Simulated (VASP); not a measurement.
Level of theory: PBE GGA, VASP's PBE PAW potentials (set 64) (plane waves; VASP).

A VASP calculation is set up with these files.

INCAR:
```
SYSTEM=As
PREC=Normal; ENCUT=400; LREAL=.FALSE.
LASPH=.TRUE.
EDIFF=1E-6; NELM=100; ALGO=Normal
LMAXMIX=4
ISMEAR=1; SIGMA=0.1
GGA=PE
ISIF=2
LWAVE=.FALSE.; LCHARG=.FALSE.
```

### POSCAR
```
As
1
    3.6803640000    -1.8800000000     0.0000000000
    3.6803640000     1.8800000000     0.0000000000
    2.7200240000     0.0000000000     3.1114220000
As
2
Direct
  0.2270000000   0.2270000000   0.2270000000
  0.7730000000   0.7730000000   0.7730000000
```

File KPOINTS:
```
Automatic mesh
0
Gamma
11 11 11
0 0 0
```

POTCAR, in this order: As (PBE.64 set). Program: vasp_std.

What VASP printed:

**OSZICAR**
```
       N       E                     dE             d eps       ncg     rms          rms(c)
DAV:   1     0.245876182945E+02    0.24588E+02   -0.37137E+03  2644   0.744E+02
DAV:   2    -0.837335570399E+01   -0.32961E+02   -0.31927E+02  4061   0.111E+02
DAV:   3    -0.933591882905E+01   -0.96256E+00   -0.96135E+00  3019   0.229E+01
DAV:   4    -0.934009089385E+01   -0.41721E-02   -0.41712E-02  3288   0.167E+00
DAV:   5    -0.934010042626E+01   -0.95324E-05   -0.95318E-05  2978   0.720E-02    0.337E+00
DAV:   6    -0.932904629451E+01    0.11054E-01   -0.62733E-03  2901   0.610E-01    0.203E+00
DAV:   7    -0.932383990779E+01    0.52064E-02   -0.13296E-02  2815   0.921E-01    0.860E-02
DAV:   8    -0.932396383127E+01   -0.12392E-03   -0.45513E-04  2718   0.161E-01    0.343E-02
DAV:   9    -0.932401281025E+01   -0.48979E-04   -0.75845E-05  3011   0.685E-02    0.120E-02
DAV:  10    -0.932401262215E+01    0.18811E-06   -0.55392E-06  2976   0.159E-02
   1 F= -.93240126E+01 E0= -.93239788E+01  d E =-.101332E-03
```

**OUTCAR**
```
------------------------ aborting loop because EDIFF is reached ----------------------------------------
  FORCE on cell =-STRESS in cart. coord.  units (eV):
  Direction    XX          YY          ZZ          XY          YZ          ZX
  --------------------------------------------------------------------------------------
  Total        0.7559127      1.0636517      1.0343350      0.0000000      0.0000000     -0.0949836
  in kB       28.1283796     39.5796983     38.4887894      0.0000000      0.0000000     -3.5344498
  external PRESSURE =      35.3989558 kB  Pullay stress =       0.0000000 kB
  volume of cell :       43.06
      direct lattice vectors                 reciprocal lattice vectors
     3.680364000 -1.880000000  0.000000000     0.135856127 -0.265957447 -0.118766251
     3.680364000  1.880000000  0.000000000     0.135856127  0.265957447 -0.118766251
     2.720024000  0.000000000  3.111422000     0.000000000  0.000000000  0.321396455
 POSITION                                       TOTAL-FORCE (eV/Angst)
 -----------------------------------------------------------------------------------
      2.28833      0.00000      0.70629         0.281160      0.000000      0.086780
      7.79242      0.00000      2.40513        -0.281160      0.000000     -0.086780
 -----------------------------------------------------------------------------------
    total drift:                               -0.000000     -0.000000     -0.000000
  FREE ENERGIE OF THE ION-ELECTRON SYSTEM (eV)
  ---------------------------------------------------
  free  energy   TOTEN  =        -9.3240126221 eV

  energy  without entropy=       -9.3239112904  energy(sigma->0) =       -9.32397884
```
(Selected blocks of OUTCAR.)

**OUTCAR**
```
 val. band max:        5.5117234789   @ k =   0.4545   0.3636   0.3636

 cond. band min:       5.5733636034   @ k =   0.4545   0.0909   0.0909


 Fermi energy:         5.5428158966

 k-point     1 :       0.0000    0.0000    0.0000
  band No.  band energies     occupation
      1      -9.5730      2.00000
      2      -0.3530      2.00000
      3       2.9186      2.00000
      4       3.4752      2.00000
      5       3.4752      2.00000
      6       7.1627     -0.00000
      7       8.3908      0.00000
      8       8.3908      0.00000
      9      12.3144      0.00000

 k-point     2 :       0.0909    0.0000   -0.0000
  band No.  band energies     occupation
      1      -9.4622      2.00000
      2      -0.7386      2.00000
      3       2.9669      2.00000
      4       3.3914      2.00000
      5       3.4090      2.00000
      6       7.3789     -0.00000
      7       8.1604      0.00000
      8       8.3011      0.00000
      9      11.5962      0.00000

 k-point     3 :       0.1818    0.0000    0.0000
  band No.  band energies     occupation
      1      -9.1317      2.00000
      2      -1.7137      2.00000
      3       2.8076      2.00000
      4       3.1882      2.00000
      5       3.6449      2.00000
      6       7.1859     -0.00000
      7       7.8482      0.00000
      8       7.9707      0.00000
      9      11.1877      0.00000

 k-point     4 :       0.2727   -0.0000   -0.0000
  band No.  band energies     occupation
      1      -8.5898      2.00000
      2      -2.9684      2.00000
      3       2.6556      2.00000
      4       2.9593      2.00000
      5       4.0512      2.00000
      6       6.5087     -0.00000
      7       7.1840     -0.00000
      8       7.4903     -0.00000
      9      11.7510      0.00000

 k-point     5 :       0.3636    0.0000   -0.0000
  band No.  band energies     occupation
      1      -7.8587      2.00000
      2      -4.2667      2.00000
      3       2.6323      2.00000
...
```

The compound is As in the a7 structure. It comes out metallic, with no gap: the printed "val. band max" and "cond. band min" are only the mesh levels nearest to the Fermi energy on either side, not band edges. The cell was not relaxed at this level. The run is one of a series of settings (PREC = Normal against the base run), some of them coarse on purpose.
